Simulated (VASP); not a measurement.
These are PBEsol GGA, VASP's PBE PAW potentials (set 64) (plane waves; VASP) values and carry that method's errors.

A VASP calculation is set up with these files.

**KPOINTS**
```
k-points along high-symmetry lines
15
Line-mode
Reciprocal
  0.000000   0.000000   0.000000 ! GAMMA
  0.000000   0.500000   0.000000 ! X

  0.000000   0.500000   0.000000 ! X
  0.500000   0.500000   0.000000 ! M

  0.500000   0.500000   0.000000 ! M
  0.000000   0.000000   0.000000 ! GAMMA

  0.000000   0.000000   0.000000 ! GAMMA
  0.500000   0.500000   0.500000 ! R

  0.500000   0.500000   0.500000 ! R
  0.000000   0.500000   0.000000 ! X

  0.500000   0.500000   0.500000 ! R
  0.500000   0.500000   0.000000 ! M
```

POSCAR:
```
CaB6
1.0
  4.1264102205   0.0000000000   0.0000000000
  0.0000000000   4.1264102205   0.0000000000
  0.0000000000   0.0000000000   4.1264102205
Ca B
1 6
Cartesian
  0.0000000000   0.0000000000   0.0000000000
  3.2970653628   2.0632051103   2.0632051103
  2.0632051103   0.8293448577   2.0632051103
  2.0632051103   3.2970653628   2.0632051103
  0.8293448577   2.0632051103   2.0632051103
  2.0632051103   2.0632051103   3.2970653628
  2.0632051103   2.0632051103   0.8293448577
```

INCAR:
```
LCHARG = .False.
SYSTEM = CaB6
ISMEAR = 0   # Gaussian
SIGMA = 0.05
ENCUT = 520
EDIFF = 1E-7   # SCF stop (eV)
ICHARG = 11   # fixed density
ALGO = Normal   # blocked Davidson
LASPH = .True.
LORBIT = 11   # lm-projected
NELM = 100
LREAL = .False.
GGA = PS   # PBEsol
LWAVE = .False.
PREC = Accurate
```

POTCAR, in this order: Ca_sv B (PBE.64 set). Program: vasp_std. Read from the step before: CHGCAR.

The run wrote:

OUTCAR:
```
 ion  position               nearest neighbor table
   1  0.000  0.000  0.000-
   2  0.799  0.500  0.500-   5 1.66   4 1.74   3 1.74   6 1.74   7 1.74
   3  0.500  0.201  0.500-   4 1.66   2 1.74   5 1.74   6 1.74   7 1.74
   4  0.500  0.799  0.500-   3 1.66   2 1.74   5 1.74   6 1.74   7 1.74
   5  0.201  0.500  0.500-   2 1.66   3 1.74   4 1.74   6 1.74   7 1.74
   6  0.500  0.500  0.799-   7 1.66   3 1.74   4 1.74   5 1.74   2 1.74
   7  0.500  0.500  0.201-   6 1.66   3 1.74   4 1.74   5 1.74   2 1.74
  LATTYP: Found a simple cubic cell.
 ALAT       =     4.1264102205
 Subroutine PRICEL returns:
 Original cell was already a primitive cell.
 Subroutine GETGRP returns: Found 48 space group operations
The static configuration has the point symmetry O_h .
The dynamic configuration has the point symmetry O_h .
 Subroutine INISYM returns: Found 48 space group operations
   k-points           NKPTS =     90   k-points in BZ     NKDIM =     90   number of bands    NBANDS=     18
   number of dos      NEDOS =    301   number of ions     NIONS =      7
   total plane-waves  NPLWV =  32768
   dimension x,y,z NGX =    32 NGY =   32 NGZ =   32
   dimension x,y,z NGXF=    64 NGYF=   64 NGZF=   64
   ions per type =               1   6
   PREC   = accura    normal or accurate (medium, high low for compatibility)
   ISTART =      0    job   : 0-new  1-cont  2-samecut
   ICHARG =     11    charge: 1-file 2-atom 10-const
   ISPIN  =      1    spin polarized calculation?
   LNONCOLLINEAR =      F non collinear calculations
   LSORBIT =      F    spin-orbit coupling
   INIWAV =      1    electr: 0-lowe 1-rand  2-diag
   ENCUT  =  520.0 eV  38.22 Ry    6.18 a.u.   7.67  7.67  7.67*2*pi/ulx,y,z
   NELM   =    100;   NELMIN=  2; NELMDL= -5     # of ELM steps
   EDIFF  = 0.1E-06   stopping-criterion for ELM
   LREAL  =      F    real-space projection
   NLSPLINE    = F    spline interpolate recip. space projectors
   LMAXMIX     =    2 max onsite mixed and CHGCAR
   VOSKOWN=      0    Vosko Wilk Nusair interpolation
   EDIFFG = 0.1E-05   stopping-criterion for IOM
   NSW    =      0    number of steps for IOM
   NBLOCK =      1;   KBLOCK =      1    inner block; outer block
   IBRION =     -1    ionic relax: 0-MD 1-quasi-New 2-CG
...
```

File OSZICAR:
```
       N       E                     dE             d eps       ncg     rms          rms(c)
DAV:   1     0.149551293573E+03    0.14955E+03   -0.13666E+04  3240   0.147E+03
DAV:   2    -0.375146451335E+02   -0.18707E+03   -0.18288E+03  4194   0.326E+02
DAV:   3    -0.459289299834E+02   -0.84143E+01   -0.81082E+01  4578   0.608E+01
DAV:   4    -0.462212177425E+02   -0.29229E+00   -0.29173E+00  5524   0.936E+00
DAV:   5    -0.462245872657E+02   -0.33695E-02   -0.33670E-02  4758   0.859E-01
DAV:   6    -0.462246290841E+02   -0.41818E-04   -0.41814E-04  4800   0.905E-02
DAV:   7    -0.462246301803E+02   -0.10961E-05   -0.10965E-05  4974   0.127E-02
DAV:   8    -0.462246302165E+02   -0.36231E-07   -0.35719E-07  4476   0.195E-03
   1 F= -.46224630E+02 E0= -.46223722E+02  d E =-.181597E-02
```

**OUTCAR**
```
 val. band max:        4.6701204421   @ k =   0.0000   0.3929   0.0000

 cond. band min:       4.6731226609   @ k =   0.0714   0.5000   0.0000



 k-point     1 :       0.0000    0.0000    0.0000
  band No.  band energies     occupation
      1     -36.1701      2.00000
      2     -17.2412      2.00000
      3     -17.2412      2.00000
      4     -17.2412      2.00000
      5      -9.8235      2.00000
      6      -2.2912      2.00000
      7      -1.9315      2.00000
      8      -1.9315      2.00000
      9      -1.9315      2.00000
     10      -0.6458      2.00000
     11      -0.6458      2.00000
     12       4.3637      2.00000
     13       4.3637      2.00000
     14       4.3637      2.00000
     15       7.4652      0.00000
     16       7.4652      0.00000
     17       7.4662      0.00000
     18       8.0407      0.00000

 k-point     2 :       0.0000    0.0357    0.0000
  band No.  band energies     occupation
      1     -36.1701      2.00000
      2     -17.2421      2.00000
      3     -17.2412      2.00000
      4     -17.2412      2.00000
      5      -9.8190      2.00000
      6      -2.3991      2.00000
      7      -1.9273      2.00000
      8      -1.9273      2.00000
      9      -1.8864      2.00000
     10      -0.6414      2.00000
     11      -0.5686      2.00000
     12       4.3201      2.00000
     13       4.3201      2.00000
     14       4.3680      2.00000
     15       7.2886      0.00000
     16       7.5138      0.00000
     17       7.5140      0.00000
     18       8.0667      0.00000

 k-point     3 :       0.0000    0.0714    0.0000
  band No.  band energies     occupation
      1     -36.1700      2.00000
      2     -17.2446      2.00000
      3     -17.2409      2.00000
      4     -17.2409      2.00000
      5      -9.8059      2.00000
      6      -2.6269      2.00000
      7      -1.9146      2.00000
      8      -1.9146      2.00000
      9      -1.8224      2.00000
     10      -0.6282      2.00000
...
```

The density is held fixed in this step, so its total energy and stress have no physical meaning. The printed band edges aren't a gap either: bands near X are partly filled, and CaB6 comes out as a metal at this level.

The compound is CaB6 in the cab6 structure. It was relaxed first.
